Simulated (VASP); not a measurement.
# YSb (Pm-3m) in VASP: notebook, part 2 of 2

VASP 6.6.1. The steps go on from the part before.

## 5. Single point, PBEsol

This run uses another cell than the first one, of 22.46 Å³/atom.

Input file INCAR:

```
SYSTEM = YSb
ALGO = Normal
EDIFF = 1E-6
ENCUT = 500
GGA = PS
GGA_COMPAT = .FALSE.
ISIF = 2
ISMEAR = 0
LASPH = .TRUE.
LCHARG = .FALSE.
LREAL = .FALSE.
LWAVE = .FALSE.
NBANDS = 15
NELM = 120
PREC = Accurate
SIGMA = 0.1
```

Input file KPOINTS:

```
k-points
0
G
  5 5 5
  0 0 0
```

Input file POSCAR:

```
YSb
1.0
    3.5549580524      0.0000000000      0.0000000000
    0.0000000000      3.5549580524      0.0000000000
    0.0000000000      0.0000000000      3.5549580524
Y Sb
1 1
Direct
    0.0000000000      0.0000000000      0.0000000000
    0.5000000000      0.5000000000      0.5000000000
```

Potentials or basis: VASP PAW PBE potentials, release 64 (Y_sv, Sb).

Command:

```bash
$ cat potpaw_PBE.64/Y_sv/POTCAR potpaw_PBE.64/Sb/POTCAR > POTCAR
$ mpirun -np 1 vasp_std > vasp.out
```

OUTCAR:

```text
SYSTEM = YSb
   EDIFF = 1E-6
   ENCUT = 500
   GGA = PS
   ISIF = 2
   ISMEAR = 0
   LASPH = .TRUE.
   LREAL = .FALSE.
   NELM = 120
   PREC = Accurate

 ion  position               nearest neighbor table
   1  0.000  0.000  0.000-   2 3.08   2 3.08   2 3.08   2 3.08   2 3.08   2 3.08   2 3.08   2 3.08

   2  0.500  0.500  0.500-   1 3.08   1 3.08   1 3.08   1 3.08   1 3.08   1 3.08   1 3.08   1 3.08

  LATTYP: Found a simple cubic cell.
 ALAT       =     3.5549580524

  Lattice vectors:

[... 351 lines left out ...]
------------------------ aborting loop because EDIFF is reached ----------------------------------------

  FORCE on cell =-STRESS in cart. coord.  units (eV):
  Direction    XX          YY          ZZ          XY          YZ          ZX
  --------------------------------------------------------------------------------------
  -------------------------------------------------------------------------------------
  Total        4.2257826      4.2257826      4.2257826      0.0000000      0.0000000     -0.0000000
  in kB      150.7003589    150.7003589    150.7003589      0.0000000      0.0000000     -0.0000000
  external PRESSURE =     150.7003589 kB  Pullay stress =       0.0000000 kB

 VOLUME and BASIS-vectors are now :
 -----------------------------------------------------------------------------
  energy-cutoff  :      500.00
  volume of cell :       44.93
      direct lattice vectors                 reciprocal lattice vectors
     3.554958052  0.000000000  0.000000000     0.281297271  0.000000000  0.000000000
     0.000000000  3.554958052  0.000000000     0.000000000  0.281297271  0.000000000
     0.000000000  0.000000000  3.554958052     0.000000000  0.000000000  0.281297271

 POSITION                                       TOTAL-FORCE (eV/Angst)
 -----------------------------------------------------------------------------------
      0.00000      0.00000      0.00000         0.000000      0.000000      0.000000
      1.77748      1.77748      1.77748         0.000000      0.000000      0.000000
 -----------------------------------------------------------------------------------
    total drift:                               -0.000000      0.000000     -0.000000

  FREE ENERGIE OF THE ION-ELECTRON SYSTEM (eV)
  ---------------------------------------------------
  free  energy   TOTEN  =       -12.8146768593 eV

  energy  without entropy=      -12.8005836473  energy(sigma->0) =      -12.80763025
```

OSZICAR:

```text
N       E                     dE             d eps       ncg     rms          rms(c)
DAV:   1     0.477050491972E+02    0.47705E+02   -0.71266E+03   300   0.976E+02
DAV:   2    -0.109883705433E+02   -0.58693E+02   -0.56007E+02   426   0.192E+02
DAV:   3    -0.133122167241E+02   -0.23238E+01   -0.22923E+01   417   0.302E+01
DAV:   4    -0.133771795459E+02   -0.64963E-01   -0.64928E-01   372   0.475E+00
DAV:   5    -0.133789485584E+02   -0.17690E-02   -0.17690E-02   394   0.745E-01    0.297E+01
DAV:   6    -0.128438268345E+02    0.53512E+00   -0.60953E-01   350   0.523E+00    0.203E+01
DAV:   7    -0.128286847629E+02    0.15142E-01   -0.24195E-01   446   0.321E+00    0.374E+00
DAV:   8    -0.128169458303E+02    0.11739E-01   -0.67905E-02   342   0.182E+00    0.384E-01
DAV:   9    -0.128153202466E+02    0.16256E-02   -0.82777E-03   314   0.663E-01    0.236E-01
DAV:  10    -0.128147512606E+02    0.56899E-03   -0.14761E-03   356   0.328E-01    0.152E-01
DAV:  11    -0.128146819789E+02    0.69282E-04   -0.21906E-04   342   0.121E-01    0.340E-02
DAV:  12    -0.128146773124E+02    0.46665E-05   -0.19536E-05   405   0.307E-02    0.276E-02
DAV:  13    -0.128146768593E+02    0.45309E-06   -0.20468E-06   335   0.106E-02
   1 F= -.12814677E+02 E0= -.12807630E+02  d E =-.140932E-01
```

Run time: 15 s. Hardware: 1 thread of Intel Xeon (Emerald Rapids), shared host; peak memory 0.16 GiB.

What came out:

- Free energy: -12.8147 eV
- Pressure: 15.1 GPa
- Band gap on the k mesh: zero (bands 8 and 9 overlap by 1.05 eV)

Caveat: the cell stands under pressure; the PAW data sets were made with another functional, which shifts forces and pressure a little; spin-orbit coupling is left out, which moves the levels of the heavy elements.

## 6. Single point, PBEsol

This run uses another cell than the first one, of 26.24 Å³/atom.

Input file INCAR:

```
ALGO = Normal
EDIFF = 1E-6
ENCUT = 500
GGA = PS
GGA_COMPAT = F
ISIF = 2
ISMEAR = 0
LASPH = T
LCHARG = F
LREAL = F
LWAVE = F
NBANDS = 15
NELM = 120
PREC = Accurate
SIGMA = 0.1
```

Input file KPOINTS:

```
k-points
0
Gamma
  5 5 5
```

Input file POSCAR:

```
YSb
1.0
    3.7437632430      0.0000000000      0.0000000000
    0.0000000000      3.7437632430      0.0000000000
    0.0000000000      0.0000000000      3.7437632430
Y Sb
1 1
Direct
    0.0000000000      0.0000000000      0.0000000000
    0.5000000000      0.5000000000      0.5000000000
```

Potentials or basis: VASP PAW PBE potentials, release 64 (Y_sv, Sb).

Command:

```bash
$ cat potpaw_PBE.64/Y_sv/POTCAR potpaw_PBE.64/Sb/POTCAR > POTCAR
$ mpirun -np 1 vasp_std > vasp.out
```

Wall time 9.6 s (1 thread of Intel Xeon 8481C, shared host); peak memory 0.17 GiB.

It converged, with:

```
Free energy            : -13.1268 eV
Pressure               : 0.1 GPa
Band gap on the k mesh : zero (bands 8 and 9 overlap by 0.51 eV)
```

Levels at points of the mesh, in eV from the Fermi level:
```
           k point  band 5  band 6  band 7  band 8  band 9  band 10  band 11  band 12
(0.00, 0.00, 0.00)  -10.75   -0.70   -0.70    0.48    0.48     0.48     3.29     3.29
```

Caveat: the PAW data sets were made with another functional, which shifts forces and pressure a little; spin-orbit coupling is left out, which moves the levels of the heavy elements.

## 7. Summary

| task | cell | gap on the mesh (eV) | pressure (GPa) |
| --- | --- | --- | --- |
| relaxation of cell and atoms | relaxed to 45 GPa from a = 3.810 Å, 2 atoms | none | 44.9 |
| single point | a = 3.352 Å, 2 atoms | none | 45.0 |
| relaxation of cell and atoms | relaxed to 30 GPa from a = 3.810 Å, 2 atoms | none | 30.1 |
| single point | a = 3.555 Å, 2 atoms | none | 15.1 |
| single point | a = 3.744 Å, 2 atoms | none | 0.1 |

Alike in all rows: level PBEsol; potentials or basis VASP PAW PBE potentials, release 64 (Y_sv, Sb); no spin polarisation; k mesh 5 × 5 × 5; cutoff (eV) 500; smearing gaussian 0.1 eV.

Caveats: some runs use coarse meshes; the PAW data sets were made with another functional, which shifts forces and pressure a little; spin-orbit coupling is left out, which moves the levels of the heavy elements; the cell is relaxed towards a set pressure, so the run minimises the enthalpy, not the energy (at least some runs); the volume moved by over 15 % at a fixed basis, so the end points are rough (at least some runs); the cell stands under pressure (at least some runs).

Total energies depend on the potentials used, so only differences within one code and one set of settings carry meaning.
